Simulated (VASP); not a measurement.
These are exact exchange on PBE orbitals, VASP's PBE PAW potentials (set 64) (plane waves; VASP) values and carry that method's errors.

A VASP calculation is set up with these files.

**INCAR**
```
! general
SYSTEM   = SiC
PREC     = Normal
ENCUT    = 500   ! plane-wave cut-off (eV)
LREAL    = .False.   ! projection in real space or not
LASPH    = .True.   ! aspherical one-centre terms
ISYM     = 3

! electronic loop
EDIFF    = 1E-8   ! SCF stop (eV)
NELM     = 1
ALGO     = Eigenval

! smearing
ISMEAR   = 0   ! Gaussian
SIGMA    = 0.01   ! width (eV)

! functional
GGA      = PE
AGGAC    = 0.0
ALDAC    = 0.0
LHFCALC  = .True.
AEXX     = 1.0
PRECFOCK = Normal

! output
LWAVE    = .False.
LCHARG   = .False.
```

File KPOINTS:
```
K-points
0
gamma
  6 6 6
0 0 0
```

### POSCAR
```
SiC
3.1630990
  0.0000000000   0.7071068594   0.7071068594
  0.7071068594   0.0000000000   0.7071068594
  0.7071068594   0.7071068594   0.0000000000
Si C
1 1
Cartesian
  0.0000000000   0.0000000000   0.0000000000
  0.3535534297   0.3535534297   0.3535534297
```

POTCAR, in this order: Si_GW C_GW_new (PBE.64 set). Program: vasp_std. Read from the step before: WAVECAR.

Output

File OUTCAR:
```
 ion  position               nearest neighbor table
   1  0.000  0.000  0.000-   2 1.94   2 1.94   2 1.94   2 1.94
   2  0.250  0.250  0.250-   1 1.94   1 1.94   1 1.94   1 1.94
  LATTYP: Found a face centered cubic cell.
 ALAT       =     4.4732980000
 Subroutine PRICEL returns:
 Original cell was already a primitive cell.
 Subroutine GETGRP returns: Found 24 space group operations
The static configuration has the point symmetry T_d .
The dynamic configuration has the point symmetry T_d .
 Subroutine INISYM returns: Found 24 space group operations
 Subroutine IBZKPT returns following result:
 Found     16 irreducible k-points:

 Following reciprocal coordinates:
            Coordinates               Weight
  0.000000  0.000000  0.000000      1.000000
  0.166667  0.000000  0.000000      8.000000
  0.333333  0.000000  0.000000      8.000000
  0.500000  0.000000  0.000000      4.000000
  0.166667  0.166667  0.000000      6.000000
  0.333333  0.166667  0.000000     24.000000
  0.500000  0.166667  0.000000     24.000000
 -0.333333  0.166667  0.000000     24.000000
 -0.166667  0.166667  0.000000     12.000000
  0.333333  0.333333  0.000000      6.000000
  0.500000  0.333333  0.000000     24.000000
 -0.333333  0.333333  0.000000     12.000000
  0.500000  0.500000  0.000000      3.000000
  0.500000  0.333333  0.166667     24.000000
 -0.333333  0.333333  0.166667     24.000000
 -0.333333  0.500000  0.166667     12.000000
 Subroutine IBZKPT_HF returns following result:
   k-points           NKPTS =     16   k-points in BZ     NKDIM =    216   number of bands    NBANDS=      8
   number of dos      NEDOS =    301   number of ions     NIONS =      2
   total plane-waves  NPLWV =   5832
   dimension x,y,z NGX =    18 NGY =   18 NGZ =   18
   dimension x,y,z NGXF=    36 NGYF=   36 NGZF=   36
   ions per type =               1   1
   PREC   = normal    normal or accurate (medium, high low for compatibility)
...
```

**OSZICAR**
```
       N       E                     dE             d eps       ncg     rms          rms(c)
EIG:   1    -0.249935430572E+02   -0.24994E+02    0.00000E+00     0   0.000E+00
   1 F= -.24993543E+02 E0= -.24993543E+02  d E =-.720680E-51
```

**OUTCAR**
```
------------------------ aborting loop because EDIFF is reached ----------------------------------------
  volume of cell :       22.38
      direct lattice vectors                 reciprocal lattice vectors
     0.000000000  2.236649000  2.236649000    -0.223548711  0.223548711  0.223548711
     2.236649000  0.000000000  2.236649000     0.223548711 -0.223548711  0.223548711
     2.236649000  2.236649000  0.000000000     0.223548711  0.223548711 -0.223548711
  FREE ENERGIE OF THE ION-ELECTRON SYSTEM (eV)
  ---------------------------------------------------
  free  energy   TOTEN  =       -24.9935430572 eV

  energy  without entropy=      -24.9935430572  energy(sigma->0) =      -24.99354306

  exchange ACFDT corr.  =         0.00000000  see jH, gK, PRB 81, 115126
```
(Selected blocks of OUTCAR.)

This step gives the Hartree–Fock energy of the PBE orbitals, with no correlation energy. The 6×6×6 mesh is coarse, and exact exchange converges slowly with k-points.

The compound is SiC in the zinc blende structure. This cell is one point of a volume scan, at 1.08 of the reference volume.
